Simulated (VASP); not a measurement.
Output of a VASP run:

File OSZICAR:
```
       N       E                     dE             d eps       ncg     rms          rms(c)
DAV:   1     0.155889037225E+03    0.15589E+03   -0.93620E+03  2496   0.144E+03
DAV:   2    -0.110521186121E+02   -0.16694E+03   -0.15919E+03  2864   0.504E+02
DAV:   3    -0.200910549881E+02   -0.90389E+01   -0.85770E+01  3620   0.935E+01
DAV:   4    -0.206413449747E+02   -0.55029E+00   -0.54527E+00  3752   0.234E+01
DAV:   5    -0.206652424240E+02   -0.23897E-01   -0.23726E-01  3872   0.387E+00    0.141E+01
DAV:   6    -0.170117753564E+02    0.36535E+01   -0.18230E+01  3848   0.386E+01    0.408E+00
DAV:   7    -0.169241227093E+02    0.87653E-01   -0.59518E-01  3376   0.868E+00    0.258E+00
DAV:   8    -0.169270526577E+02   -0.29299E-02   -0.10069E-01  3176   0.337E+00    0.660E-01
DAV:   9    -0.169245139546E+02    0.25387E-02   -0.23053E-02  3600   0.111E+00    0.294E-01
DAV:  10    -0.169248010162E+02   -0.28706E-03   -0.12010E-03  3456   0.462E-01    0.107E-01
DAV:  11    -0.169247004282E+02    0.10059E-03   -0.55782E-04  3160   0.183E-01    0.238E-02
DAV:  12    -0.169247009970E+02   -0.56880E-06   -0.28185E-05  3392   0.706E-02    0.861E-03
DAV:  13    -0.169247006123E+02    0.38473E-06   -0.31442E-06  3376   0.176E-02    0.334E-03
DAV:  14    -0.169247007585E+02   -0.14621E-06   -0.35730E-07  3100   0.641E-03    0.127E-03
DAV:  15    -0.169247006900E+02    0.68534E-07   -0.13416E-07  1836   0.421E-03
   1 F= -.16924701E+02 E0= -.16924397E+02  d E =-.911547E-03
```

File OUTCAR:
```
------------------------ aborting loop because EDIFF is reached ----------------------------------------
  FORCE on cell =-STRESS in cart. coord.  units (eV):
  Direction    XX          YY          ZZ          XY          YZ          ZX
  --------------------------------------------------------------------------------------
  Total        2.8586642      2.8586642      2.8586642      0.0000000      0.0000000      0.0000000
  in kB      217.9862020    217.9862020    217.9862020      0.0000000      0.0000000      0.0000000
  external PRESSURE =     217.9862020 kB  Pullay stress =       0.0000000 kB
  volume of cell :       21.01
      direct lattice vectors                 reciprocal lattice vectors
     0.000000000  2.190138487  2.190138487    -0.228296066  0.228296066  0.228296066
     2.190138487  0.000000000  2.190138487     0.228296066 -0.228296066  0.228296066
     2.190138487  2.190138487  0.000000000     0.228296066  0.228296066 -0.228296066
  FREE ENERGIE OF THE ION-ELECTRON SYSTEM (eV)
  ---------------------------------------------------
  free  energy   TOTEN  =       -16.9247006900 eV

  energy  without entropy=      -16.9237891431  energy(sigma->0) =      -16.92439684
```
(Selected blocks of OUTCAR.)

**POSCAR**
```
NbC
1
    0.0000000000     2.1901384871     2.1901384871
    2.1901384871     0.0000000000     2.1901384871
    2.1901384871     2.1901384871     0.0000000000
Nb C
1 1
Direct
  0.0000000000   0.0000000000   0.0000000000
  0.5000000000   0.5000000000   0.5000000000
```

Problem. Write an INCAR and KPOINTS that could have produced this output.

Solution. One answer among several that fit: the input of the run itself, optB86b-vdW, plane waves, VASP's PBE PAW potentials (set 64).

KPOINTS:
```
Automatic mesh
0
Gamma
14 14 14
0 0 0
```

INCAR:
```
AGGAC  =  0.0
ALGO  =  Normal
EDIFF  =  1E-7
ENCUT  =  520
GGA  =  MK
ISIF  =  2
ISMEAR  =  1
LASPH  =  .TRUE.
LCHARG  =  .FALSE.
LMAXMIX  =  4
LREAL  =  .FALSE.
LUSE_VDW  =  .TRUE.
LWAVE  =  .FALSE.
NELM  =  100
PARAM1  =  0.1234
PARAM2  =  1.0
PREC  =  Accurate
SIGMA  =  0.1
SYSTEM  =  NbC
```

POTCAR, in this order: Nb_sv C (PBE.64 set). Program: vasp_std.

The compound is NbC in the rock salt structure. This cell is one point of a volume scan, at 0.94 of the reference volume. The electron count is odd and the run is not spin-polarised, which forces a metal.
